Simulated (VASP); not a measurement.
A convergence study with VASP on Li₂S (antifluorite): one setting is varied, all else stays as given below, so the limit is that of these other settings.

```
Li2S
1.0
    0.00000     2.86000     2.86000
    2.86000     0.00000     2.86000
    2.86000     2.86000     0.00000
Li S
2 1
Direct
  0.25000   0.25000   0.25000
  0.75000   0.75000   0.75000
  0.00000   0.00000   0.00000
```

The numbers are results of PBE GGA, VASP's PBE PAW potentials (set 64) (plane waves; VASP), not measurements. The tightest run used: 700 eV cut-off, 6×6×6 Γ-centred mesh, Gaussian smearing of 0.010 eV, potentials Li_sv S.

Problem. The settings run are ENCUT = 300; ENCUT = 400; ENCUT = 500; ENCUT = 600; ENCUT = 700. From which on does the mean ε∞ stay within 0.1  of the tightest run?

Solution. From ENCUT = 400 on: it is off by 0.03 there and by no more than 0.1 in any finer run, while ENCUT = 300 is off by 0.16.
| setting | mean ε∞ | highest Γ mode, without LO–TO splitting (cm⁻¹) | plane waves | difference judged () |
|---|---|---|---|---|
| ENCUT = 300 | 3.74 | 399.7 | 568 | 0.16 |
| ENCUT = 400 | 3.86 | 386.2 | 869 | 0.03 |
| ENCUT = 500 | 3.89 | 371.8 | 1243 | 0.00 |
| ENCUT = 600 | 3.90 | 373.4 | 1588 | 0.00 |
| ENCUT = 700 | 3.90 | 373.9 | 1989 | 0.00 |

Left out are rungs that failed or repeat a setting and relaxations that didn't move; long series are thinned to 24 rows.

The compound is Li2S in the antifluorite structure. The cell was not relaxed at this level.
